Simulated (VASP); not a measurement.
# ScSF (R3m) in VASP: single point with PBE+D3(BJ)

Aim: the single point of ScSF with PBE+D3(BJ).

All numbers are computed with VASP 6.6.1; they aren't measurements. Logs are shortened: lines on timing, memory, paths and dates and some standing lists are left out, and cuts for length are marked.

## 1. The cell of the first run

It takes space group R3m (No. 160, trigonal). Conventional cell: a = 3.673 Å, b = 3.673 Å, c = 12.362 Å, α = 90.00°, β = 90.00°, γ = 120.00°. Within 2.9 Å of Sc (site symmetry 3m) lie 3 F at 2.20 Å and 4 S at 2.56 to 2.68 Å. Within 3.4 Å of S (site symmetry 3m) lie 4 Sc at 2.56 to 2.68 Å and 6 F at 2.92 to 2.99 Å. Within 3.0 Å of F (site symmetry 3m) lie 3 Sc at 2.20 Å and 6 S at 2.92 to 2.99 Å.

## 2. Single point, PBE+D3(BJ)

File POSCAR:

```
ScSF
1.0
    1.8363145587      1.0601967048      4.1205919951
   -1.8363145587      1.0601967048      4.1205919951
    0.0000000000     -2.1203934096      4.1205919951
Sc S F
1 1 1
Direct
    0.2054770687      0.2054770687      0.2054770687
    0.9888529837      0.9888529837      0.9888529837
    0.4925477676      0.4925477676      0.4925477676
```

File INCAR.step1:

```
SYSTEM = ScSF
PREC = Accurate ; ENCUT = 520
EDIFF = 1E-6 ; ISMEAR = 0
SIGMA = 0.02 ; LREAL = .False.
LASPH = .True. ; NELM = 120
ALGO = Normal ; ISIF = 2
LWAVE = .False. ; LCHARG = .True.
LMAXMIX = 4 ; GGA = PE
IVDW = 12 ; NBANDS = 19
GGA_COMPAT = .False. ; NEDOS = 2001
LORBIT = 11
```

File KPOINTS.step1:

```
Automatic mesh
0
Gamma
  6 6 6
  0 0 0
```

File INCAR.step2:

```
SYSTEM = ScSF
PREC = Accurate ; ENCUT = 520
EDIFF = 1E-6 ; ISMEAR = -5
SIGMA = 0.02 ; LREAL = .False.
LASPH = .True. ; NELM = 120
ALGO = Normal ; ISIF = 2
LWAVE = .False. ; LCHARG = .False.
LMAXMIX = 4 ; GGA = PE
IVDW = 12 ; LORBIT = 10
NBANDS = 19 ; NEDOS = 2001
ICHARG = 11 ; GGA_COMPAT = .False.
```

File KPOINTS.step2:

```
Automatic mesh
0
Gamma
  9 9 9
  0 0 0
```

Potentials or basis: VASP PAW PBE potentials, release 64 (Sc_sv, S, F).

Launch:

```console
$ cat potpaw_PBE.64/Sc_sv/POTCAR potpaw_PBE.64/S/POTCAR potpaw_PBE.64/F/POTCAR > POTCAR
$ cp INCAR.step1 INCAR
$ cp KPOINTS.step1 KPOINTS
$ mpirun -np 1 vasp_std > vasp.out
$ cp INCAR.step2 INCAR
$ cp KPOINTS.step2 KPOINTS
$ mpirun -np 1 vasp_std > vasp.out
```

OUTCAR:

```text
SYSTEM = ScSF
   PREC = Accurate
   ENCUT = 520
   EDIFF = 1E-6
   ISMEAR = -5
   LREAL = .False.
   LASPH = .True.
   NELM = 120
   ISIF = 2
   GGA = PE
   IVDW = 12
   LORBIT = 10
   ICHARG = 11
 IVDW          = 12

 ion  position               nearest neighbor table
   1  0.205  0.205  0.205-   3 2.20   3 2.20   3 2.20   2 2.56   2 2.56   2 2.56   2 2.68
   2  0.989  0.989  0.989-   1 2.56   1 2.56   1 2.56   1 2.68
   3  0.493  0.493  0.493-   1 2.20   1 2.20   1 2.20

  LATTYP: Found a trigonal (rhomboedric) cell.
 ALAT       =     4.6341500409
 COS(alpha) =     0.6859607231

  Lattice vectors:

 A1 = (   1.8363145587,   1.0601967048,   4.1205919951)
 A2 = (  -1.8363145587,   1.0601967048,   4.1205919951)
 A3 = (   0.0000000000,  -2.1203934096,   4.1205919951)

Analysis of symmetry for initial positions (statically):
=====================================================================
 Subroutine PRICEL returns:
 Original cell was already a primitive cell.

 Routine SETGRP: Setting up the symmetry group for a
 trigonal (rhombohedral) supercell.

 Subroutine GETGRP returns: Found  6 space group operations
 (whereof  6 operations were pure point group operations)
 out of a pool of 12 trial point group operations.

The static configuration has the point symmetry C_3v.

Analysis of symmetry for dynamics (positions and initial velocities):
=====================================================================
 Subroutine PRICEL returns:
 Original cell was already a primitive cell.

 Routine SETGRP: Setting up the symmetry group for a
 trigonal (rhombohedral) supercell.

 Subroutine GETGRP returns: Found  6 space group operations
 (whereof  6 operations were pure point group operations)
 out of a pool of 12 trial point group operations.

The dynamic configuration has the point symmetry C_3v.

 Subroutine INISYM returns: Found  6 space group operations
 (whereof  6 operations are pure point group operations),
 and found     1 'primitive' translations

----------------------------------------------------------------------------------------

                                     Primitive cell

  volume of cell :      48.1332

  direct lattice vectors                    reciprocal lattice vectors
     1.836314559  1.060196705  4.120591995     0.272284505  0.157203532  0.080894525
    -1.836314559  1.060196705  4.120591995    -0.272284505  0.157203532  0.080894525
[... 96 lines left out ...]
   ISYM   =      2    0-nonsym 1-usesym 2-fastsym
   POTIM  = 0.5000    time-step for ionic-motion
   TEBEG  =    0.0;   TEEND  =   0.0 temperature during run
   PSTRESS=    0.0 pullay stress
   NELECT =      24.0000    total number of electrons
   NUPDOWN=      -1.0000    fix difference up-down
   EMIN   =  10.00;   EMAX   =-10.00  energy-range for DOS
   EFERMI =   0.00;   METHOD = LEGACY
   ISMEAR =    -5;   SIGMA  =   0.02  broadening in eV -4-tet -1-fermi 0-gaus
   EFERMI_NEDOS =   21; number of points for ismear=-14 and -15
   IALGO  =     38    algorithm
   IMIX   =      4    mixing-type and parameters
     AMIX     =   0.40;   BMIX     =  1.00
     AMIX_MAG =   1.60;   BMIX_MAG =  1.00
  volume/ion in A,a.u.               =      16.04       108.27
  Fermi-wavevector in a.u.,A,eV,Ry     =   1.298167  2.453179 22.929037  1.685237
  Thomas-Fermi vector in A             =   2.429512
   LORBIT       =     10    0 simple, 1 ext, 2 COOP (PROOUT), +10 PAW based schemes
   GGA     = PE    functional components
   LHFCALC =     F    Hartree Fock is set to
   AEXX    =    0.0000 exact exchange contribution
   IVDW    =    12    specifies the selected vdW correction
   LEPSILON=     F    determine dielectric tensor
   LRPA    =     F    only Hartree local field effects (RPA)
 non-spin polarized calculation
 Fermi weights with tetrahedron method with Bloechl corrections
  energy-cutoff  :      520.00
  volume of cell :       48.13
 maximum number of plane-waves:      1307

 number of electron      24.0000005 magnetization

 Free energy of the ion-electron system (eV)
  ---------------------------------------------------
  ext. energy  EPLUGINS =         0.00000000
  ---------------------------------------------------
  free energy    TOTEN  =       -20.12700149 eV

  energy without entropy =      -20.12700149  energy(sigma->0) =      -20.12700149

 E-fermi :   3.3316     XC(G=0): -10.1106

 val. band max:        3.3085728155   @ k =   0.3333   0.3333   0.2222
 cond. band min:       5.8704082329   @ k =   0.4444   0.4444   0.0000
 fundamental gap:      2.5618354174
 Fermi energy:         3.3315532459

 k-point     1 :       0.0000    0.0000    0.0000
  band No.  band energies     occupation
      1     -45.7307      2.00000
      2     -24.3081      2.00000
      3     -24.3081      2.00000
      4     -24.3021      2.00000
      5     -20.0340      2.00000
      6      -7.9657      2.00000
[... 505 lines left out ...]
      6      -7.3553      2.00000
[... 11 lines left out ...]
     18      10.7928      0.00000
     19      12.0471      0.00000

 [... further k-points ...]

------------------------ aborting loop because EDIFF is reached ----------------------------------------

 Edisp (eV)   -0.79969

 E8    (eV) :    -0.3281

  FORCE on cell =-STRESS in cart. coord.  units (eV):
  Direction    XX          YY          ZZ          XY          YZ          ZX
  --------------------------------------------------------------------------------------
  -------------------------------------------------------------------------------------
  Total       0.09476     0.09476     0.02369     0.00000    -0.00000     0.00000
  in kB       3.15437     3.15437     0.78843     0.00000    -0.00000     0.00000
  external pressure =        2.37 kB  Pullay stress =        0.00 kB

 VOLUME and BASIS-vectors are now :
 -----------------------------------------------------------------------------
  energy-cutoff  :      520.00
  volume of cell :       48.13
      direct lattice vectors                 reciprocal lattice vectors
     1.836314559  1.060196705  4.120591995     0.272284505  0.157203532  0.080894525
    -1.836314559  1.060196705  4.120591995    -0.272284505  0.157203532  0.080894525
     0.000000000 -2.120393410  4.120591995     0.000000000 -0.314407064  0.080894525

 POSITION                                       TOTAL-FORCE (eV/Angst)
 -----------------------------------------------------------------------------------
      0.00000      0.00000      2.54006         0.000000     -0.000000      0.002039
      0.00000      0.00000     12.22398         0.000000      0.000000      0.020623
      0.00000      0.00000      6.08877         0.000000     -0.000000     -0.022662
 -----------------------------------------------------------------------------------
    total drift:                               -0.000000     -0.000000      0.000187

  FREE ENERGIE OF THE ION-ELECTRON SYSTEM (eV)
  ---------------------------------------------------
  free  energy   TOTEN  =       -20.9266925246 eV

  energy  without entropy=      -20.9266925246  energy(sigma->0) =      -20.92669252

 total charge

# of ion       s       p       d       tot
------------------------------------------
    1        2.180   6.166   0.935   9.281
    2        1.326   2.490   0.000   3.815
    3        1.741   4.371   0.000   6.112
--------------------------------------------------
tot          5.247  13.027   0.935  19.208
```

OUTCAR.step1:

```text
SYSTEM = ScSF
   PREC = Accurate
   ENCUT = 520
   EDIFF = 1E-6
   ISMEAR = 0
   LREAL = .False.
   LASPH = .True.
   NELM = 120
   ISIF = 2
   GGA = PE
   IVDW = 12
[... 761 lines left out ...]
    total drift:                               -0.000000     -0.000000      0.000322

  FREE ENERGIE OF THE ION-ELECTRON SYSTEM (eV)
  ---------------------------------------------------
  free  energy   TOTEN  =       -20.9264837722 eV

  energy  without entropy=      -20.9264837722  energy(sigma->0) =      -20.92648377

 total charge

# of ion       s       p       d       tot
------------------------------------------
    1        2.180   6.166   0.935   9.281
    2        1.326   2.490   0.000   3.815
    3        1.741   4.371   0.000   6.112
--------------------------------------------------
tot          5.247  13.027   0.935  19.209
```

OSZICAR.step1:

```text
N       E                     dE             d eps       ncg     rms          rms(c)
DAV:   1     0.275825454022E+03    0.27583E+03   -0.12460E+04  1216   0.129E+03
DAV:   2     0.534476920788E+01   -0.27048E+03   -0.26281E+03  1248   0.406E+02
DAV:   3    -0.226437434943E+02   -0.27989E+02   -0.26976E+02  1612   0.130E+02
DAV:   4    -0.235746031245E+02   -0.93086E+00   -0.92893E+00  1842   0.247E+01
DAV:   5    -0.235837800824E+02   -0.91770E-02   -0.91748E-02  1549   0.225E+00    0.111E+01
DAV:   6    -0.202030035293E+02    0.33808E+01   -0.89345E+00  1872   0.364E+01    0.500E+00
DAV:   7    -0.201391540465E+02    0.63849E-01   -0.61400E-01  1658   0.616E+00    0.349E+00
DAV:   8    -0.201266036963E+02    0.12550E-01   -0.68449E-02  1567   0.233E+00    0.109E+00
DAV:   9    -0.201266923287E+02   -0.88632E-04   -0.23302E-02  1881   0.181E+00    0.359E-01
DAV:  10    -0.201263005489E+02    0.39178E-03   -0.23828E-03  1809   0.614E-01    0.205E-01
DAV:  11    -0.201268073515E+02   -0.50680E-03   -0.79577E-04  1283   0.230E-01    0.130E-01
DAV:  12    -0.201267991160E+02    0.82356E-05   -0.14451E-04  1404   0.898E-02    0.426E-02
DAV:  13    -0.201267961238E+02    0.29922E-05   -0.20439E-04  1763   0.162E-01    0.281E-02
DAV:  14    -0.201267931773E+02    0.29465E-05   -0.22219E-05  1773   0.480E-02    0.865E-03
DAV:  15    -0.201267927368E+02    0.44048E-06   -0.59955E-06  1884   0.203E-02
   1 F= -.20926484E+02 E0= -.20926484E+02  d E =-.630662E-14
```

It took 2.3 min on 1 thread of Intel Xeon 8481C, shared host; peak memory 0.25 GiB.

Results:

```yaml
Valence_electrons_inside_the_program's_atomic_spheres: Sc 9.28; S 3.81; F 6.11
Dispersion_energy_per_atom: -0.267 eV
```
